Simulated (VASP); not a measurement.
# CdS (R3m) in VASP: a series of runs

One crystal, CdS, is run at these levels: LDA; tasks: single point.

All numbers are computed with VASP 6.6.1; they aren't measurements. Logs are shortened: lines on timing, memory, paths and dates and some standing lists are left out, and cuts for length are marked.

## (1) The crystal as given

Symmetry: R3m, No. 160, trigonal system. The conventional cell has a = 4.200 Å, b = 4.200 Å, c = 9.680 Å, α = 90.00°, β = 90.00°, γ = 120.00°. Cd (site symmetry 3m) is surrounded by 4 S at 2.51 to 2.53 Å. S (site symmetry 3m) is surrounded by 4 Cd at 2.51 to 2.53 Å.

The cell was built by a generator and needn't be a form met in nature.

## (2) Single point, LDA

INCAR

```
SYSTEM = CdS
PREC = Accurate
ENCUT = 520
EDIFF = 1E-6
ISMEAR = 0
SIGMA = 0.01
LREAL = .FALSE.
LASPH = .TRUE.
NELM = 60
ALGO = Normal
ISIF = 2
LWAVE = .FALSE.
LCHARG = .TRUE.
GGA = CA
LELF = .TRUE.
LVHAR = .TRUE.
NBANDS = 36
```

KPOINTS

```
regular mesh
0
G
  6 6 4
  0 0 0
```

POSCAR

```
CdS
1.0
    4.2000000000      0.0000000000      0.0000000000
   -2.1000000000      3.6373066959      0.0000000000
    0.0000000000      0.0000000000      9.6802044818
Cd S
3 3
Direct
    0.0000000000      0.0000000000     -0.0044070091
    0.3333333333      0.6666666667      0.3289263242
    0.6666666667      0.3333333333      0.6622596576
    0.0000000000      0.0000000000      0.2544070091
    0.3333333333      0.6666666667      0.5877403424
    0.6666666667      0.3333333333      0.9210736758
```

Potentials or basis: VASP PAW LDA potentials, release 64 (Cd, S).

Started as:

```sh
cat potpaw_LDA.64/Cd/POTCAR potpaw_LDA.64/S/POTCAR > POTCAR
mpirun -np 1 vasp_std > vasp.out
```

OUTCAR:

```text
SYSTEM = CdS
   PREC = Accurate
   ENCUT = 520
   EDIFF = 1E-6
   ISMEAR = 0
   LREAL = .FALSE.
   LASPH = .TRUE.
   NELM = 60
   ISIF = 2
   GGA = CA

 ion  position               nearest neighbor table
   1  0.000  0.000  0.996-   4 2.51   6 2.53   6 2.53   6 2.53
   2  0.333  0.667  0.329-   5 2.51   4 2.53   4 2.53   4 2.53
   3  0.667  0.333  0.662-   6 2.51   5 2.53   5 2.53   5 2.53
   4  0.000  0.000  0.254-   1 2.51   2 2.53   2 2.53   2 2.53
   5  0.333  0.667  0.588-   2 2.51   3 2.53   3 2.53   3 2.53
   6  0.667  0.333  0.921-   3 2.51   1 2.53   1 2.53   1 2.53

  LATTYP: Found a hexagonal cell.
 ALAT       =     4.2000000000
 C/A-ratio  =     2.3048105909

  Lattice vectors:

 A1 = (   4.2000000000,   0.0000000000,   0.0000000000)
 A2 = (  -2.1000000000,   3.6373066959,   0.0000000000)
 A3 = (   0.0000000000,   0.0000000000,   9.6802044818)

Analysis of symmetry for initial positions (statically):
=====================================================================
 Subroutine PRICEL returns following result:

  LATTYP: Found a trigonal (rhomboedric) cell.
 ALAT       =     4.0363123824
 COS(alpha) =     0.4586239429

  Lattice vectors:

 A1 = (   2.0999999996,   1.2124355655,  -3.2267348279)
 A2 = (   0.0000000002,  -2.4248711307,  -3.2267348269)
 A3 = (  -2.0999999998,   1.2124355652,  -3.2267348269)

   3 primitive cells build up your supercell.

 Routine SETGRP: Setting up the symmetry group for a
 hexagonal supercell.

 Subroutine GETGRP returns: Found  6 space group operations
 (whereof  6 operations were pure point group operations)
 out of a pool of 24 trial point group operations.

The static configuration has the point symmetry C_3v.

Analysis of symmetry for dynamics (positions and initial velocities):
=====================================================================
 Subroutine PRICEL returns following result:

  LATTYP: Found a trigonal (rhomboedric) cell.
 ALAT       =     4.0363123824
 COS(alpha) =     0.4586239429

  Lattice vectors:

 A1 = (   2.0999999996,   1.2124355655,  -3.2267348279)
 A2 = (   0.0000000002,  -2.4248711307,  -3.2267348269)
 A3 = (  -2.0999999998,   1.2124355652,  -3.2267348269)

   3 primitive cells build up your supercell.

 Routine SETGRP: Setting up the symmetry group for a
 hexagonal supercell.

 Subroutine GETGRP returns: Found  6 space group operations
 (whereof  6 operations were pure point group operations)
 out of a pool of 24 trial point group operations.

The dynamic configuration has the point symmetry C_3v.

 Subroutine INISYM returns: Found  6 space group operations
 (whereof  6 operations are pure point group operations),
 and found     3 'primitive' translations

----------------------------------------------------------------------------------------

                                     Primitive cell

  volume of cell :      49.2938

  direct lattice vectors                    reciprocal lattice vectors
     2.100000000  1.212435566 -3.226734828     0.238095238  0.137464350 -0.103303603
     0.000000000 -2.424871131 -3.226734827    -0.000000000 -0.274928700 -0.103303603
    -2.100000000  1.212435565 -3.226734827    -0.238095238  0.137464350 -0.103303603

  length of vectors
     4.036312382  4.036312382  4.036312382     0.293696143  0.293696143  0.293696143

  position of ions in fractional coordinates (direct lattice)
     0.004407009  0.004407009  0.004407009
     0.745592991  0.745592991  0.745592991

  ion indices of the primitive-cell ions
   primitive index   ion index
                 1           1
                 2           4

----------------------------------------------------------------------------------------

 KPOINTS: regular mesh

Automatic generation of k-mesh.
 Grid dimensions read from file:
 generate k-points for:    6    6    4

 Generating k-lattice:

  Cartesian coordinates                     Fractional coordinates (reciprocal lattice)
     0.039682540  0.022910725  0.000000000     0.166666667  0.000000000  0.000000000
     0.000000000  0.045821450  0.000000000     0.000000000  0.166666667  0.000000000
     0.000000000  0.000000000  0.025825901     0.000000000  0.000000000  0.250000000

  Length of vectors
     0.045821450  0.045821450  0.025825901

  Shift w.r.t. Gamma in fractional coordinates (k-lattice)
     0.000000000  0.000000000  0.000000000

 Subroutine IBZKPT returns following result:
 ===========================================

 Found     24 irreducible k-points:

 Following reciprocal coordinates:
            Coordinates               Weight
  0.000000  0.000000  0.000000      1.000000
  0.166667  0.000000  0.000000      6.000000
  0.333333  0.000000  0.000000      6.000000
  0.500000 -0.000000  0.000000      3.000000
  0.166667  0.166667  0.000000      6.000000
  0.333333  0.166667  0.000000     12.000000
[... 16 lines left out ...]
  0.333333  0.166667  0.500000     12.000000
  0.333333  0.333333  0.500000      2.000000
   k-points           NKPTS =     24   k-points in BZ     NKDIM =     24   number of bands    NBANDS=     36
   number of dos      NEDOS =    301   number of ions     NIONS =      6
   total plane-waves  NPLWV =  73728
   dimension x,y,z NGX =    32 NGY =   32 NGZ =   72
   dimension x,y,z NGXF=    64 NGYF=   64 NGZF=  144
   ions per type =               3   3
   NGX,Y,Z   is equivalent  to a cutoff of  12.67, 12.67, 12.37 a.u.
   NGXF,Y,Z  is equivalent  to a cutoff of  25.33, 25.33, 24.73 a.u.
 SYSTEM =  CdS
   PREC   = accura    normal or accurate (medium, high low for compatibility)
   ISTART =      0    job   : 0-new  1-cont  2-samecut
   ICHARG =      2    charge: 1-file 2-atom 10-const
   ISPIN  =      1    spin polarized calculation?
   LNONCOLLINEAR =      F non collinear calculations
   LSORBIT =      F    spin-orbit coupling
   LASPH  =      T    aspherical Exc in radial PAW
   ENCUT  =  520.0 eV  38.22 Ry    6.18 a.u.   7.81  7.81 18.00*2*pi/ulx,y,z
   NELM   =     60;   NELMIN=  2; NELMDL= -5     # of ELM steps
   EDIFF  = 0.1E-05   stopping-criterion for ELM
   LREAL  =      F    real-space projection
   EDIFFG = 0.1E-04   stopping-criterion for IOM
   NSW    =      0    number of steps for IOM
   IBRION =     -1    ionic relax: 0-MD 1-quasi-New 2-CG
   NFREE  =      0    steps in history (QN), initial steepest desc. (CG)
   ISIF   =      2    stress and relaxation
   ISYM   =      2    0-nonsym 1-usesym 2-fastsym
   POTIM  = 0.5000    time-step for ionic-motion
   TEBEG  =    0.0;   TEEND  =   0.0 temperature during run
   PSTRESS=    0.0 pullay stress
   NELECT =      54.0000    total number of electrons
   NUPDOWN=      -1.0000    fix difference up-down
   EMIN   =  10.00;   EMAX   =-10.00  energy-range for DOS
   EFERMI =   0.00;   METHOD = LEGACY
   ISMEAR =     0;   SIGMA  =   0.01  broadening in eV -4-tet -1-fermi 0-gaus
   EFERMI_NEDOS =   21; number of points for ismear=-14 and -15
   IALGO  =     38    algorithm
   IMIX   =      4    mixing-type and parameters
     AMIX     =   0.40;   BMIX     =  1.00
     AMIX_MAG =   1.60;   BMIX_MAG =  1.00
  volume/ion in A,a.u.               =      24.65       166.33
  Fermi-wavevector in a.u.,A,eV,Ry     =   1.170132  2.211229 18.629216  1.369209
  Thomas-Fermi vector in A             =   2.306595
   LORBIT       =      0    0 simple, 1 ext, 2 COOP (PROOUT), +10 PAW based schemes
   GGA     = CA    functional components
   LHFCALC =     F    Hartree Fock is set to
   AEXX    =    0.0000 exact exchange contribution
   IVDW    =     0    specifies the selected vdW correction
   LEPSILON=     F    determine dielectric tensor
   LRPA    =     F    only Hartree local field effects (RPA)
 non-spin polarized calculation
 Gauss-broadening in eV      SIGMA  =   0.01
  energy-cutoff  :      520.00
  volume of cell :      147.88
 maximum number of plane-waves:      4001
 NGX is ok and might be reduce to    32
   NGX = 15   NGY = 15   NGZ = 35

 number of electron      54.0000005 magnetization

 Free energy of the ion-electron system (eV)
  ---------------------------------------------------
  ext. energy  EPLUGINS =         0.00000000
  ---------------------------------------------------
  free energy    TOTEN  =       -22.13846153 eV

  energy without entropy =      -22.13846153  energy(sigma->0) =      -22.13846153

 E-fermi :   1.3396     XC(G=0):  -9.6197

 val. band max:        1.2975122690   @ k =   0.0000   0.0000   0.0000
 cond. band min:       2.0541676084   @ k =   0.0000   0.0000   0.0000
 fundamental gap:      0.7566553394
 Fermi energy:         1.3396434599

 k-point     1 :       0.0000    0.0000    0.0000
  band No.  band energies     occupation
      1     -11.2008      2.00000
      2     -10.8319      2.00000
      3     -10.8319      2.00000
      4      -6.6252      2.00000
      5      -6.6252      2.00000
      6      -6.5878      2.00000
[... 28 lines left out ...]
     35       7.8460      0.00000
     36       7.8949      0.00000

 k-point     2 :       0.1667    0.0000    0.0000
  band No.  band energies     occupation
      1     -11.1036      2.00000
      2     -10.7820      2.00000
      3     -10.7767      2.00000
      4      -6.5818      2.00000
      5      -6.5720      2.00000
      6      -6.5348      2.00000
[... 28 lines left out ...]
     35       7.7684      0.00000
     36       7.9824      0.00000

 k-point     3 :       0.3333    0.0000    0.0000
  band No.  band energies     occupation
      1     -10.8889      2.00000
      2     -10.7033      2.00000
      3     -10.6639      2.00000
      4      -6.5078      2.00000
      5      -6.4933      2.00000
      6      -6.4624      2.00000
[... 28 lines left out ...]
     35       8.1245      0.00000
     36       8.4864      0.00000
[... 742 lines left out ...]
 k-point    23 :       0.3333    0.1667    0.5000
  band No.  band energies     occupation
      1     -10.7428      2.00000
      2     -10.6994      2.00000
      3     -10.6139      2.00000
      4      -6.4749      2.00000
      5      -6.4483      2.00000
      6      -6.4172      2.00000
[... 28 lines left out ...]
     35       8.4121      0.00000
     36       8.6726      0.00000

 k-point    24 :       0.3333    0.3333    0.5000
  band No.  band energies     occupation
      1     -10.6528      2.00000
      2     -10.6528      2.00000
      3     -10.6528      2.00000
      4      -6.4088      2.00000
      5      -6.4087      2.00000
      6      -6.4087      2.00000
[... 28 lines left out ...]
     35       8.0654      0.00000
     36       8.0654      0.00000

------------------------ aborting loop because EDIFF is reached ----------------------------------------

  FORCE on cell =-STRESS in cart. coord.  units (eV):
  Direction    XX          YY          ZZ          XY          YZ          ZX
  --------------------------------------------------------------------------------------
  -------------------------------------------------------------------------------------
  Total       -2.6481360     -2.6481360      0.4866417      0.0000000      0.0000000      0.0000000
  in kB      -28.6904344    -28.6904344      5.2723730      0.0000000      0.0000000      0.0000000
  external PRESSURE =     -17.3694986 kB  Pullay stress =       0.0000000 kB

 VOLUME and BASIS-vectors are now :
 -----------------------------------------------------------------------------
  energy-cutoff  :      520.00
  volume of cell :      147.88
      direct lattice vectors                 reciprocal lattice vectors
     4.200000000  0.000000000  0.000000000     0.238095238  0.137464350  0.000000000
    -2.100000000  3.637306696  0.000000000     0.000000000  0.274928700  0.000000000
     0.000000000  0.000000000  9.680204482     0.000000000  0.000000000  0.103303603

 POSITION                                       TOTAL-FORCE (eV/Angst)
 -----------------------------------------------------------------------------------
      0.00000      0.00000      9.63754        -0.000000      0.000000     -0.016715
     -0.00000      2.42487      3.18407        -0.000000      0.000000     -0.016715
      2.10000      1.21244      6.41081        -0.000000      0.000000     -0.016715
      0.00000      0.00000      2.46271        -0.000000     -0.000000      0.016715
     -0.00000      2.42487      5.68945         0.000000      0.000000      0.016715
      2.10000      1.21244      8.91618         0.000000     -0.000000      0.016715
 -----------------------------------------------------------------------------------
    total drift:                               -0.000001     -0.000000     -0.000302

  FREE ENERGIE OF THE ION-ELECTRON SYSTEM (eV)
  ---------------------------------------------------
  free  energy   TOTEN  =       -22.1384615285 eV

  energy  without entropy=      -22.1384615285  energy(sigma->0) =      -22.13846153
```

Run time: 97 s. Hardware: 1 thread of Intel Xeon Platinum 8259CL at 2.50GHz (Skylake/Cascade Lake), shared host; peak memory 0.26 GiB.

Results:

```yaml
Free_energy: -22.1385 eV
Pressure: -1.7 GPa
Largest_force: 0.017 eV/Å
Band_gap_on_the_k_mesh: 0.76 eV
```

Forces on the atoms (eV/Å):
```
Cd   0.000  0.000 -0.017
Cd   0.000  0.000 -0.017
Cd   0.000  0.000 -0.017
S    0.000  0.000  0.017
S    0.000  0.000  0.017
S    0.000  0.000  0.017
```

A hybrid or GW would open this gap; LDA tends to underestimate it.

(Continued in part 2 of 2.)
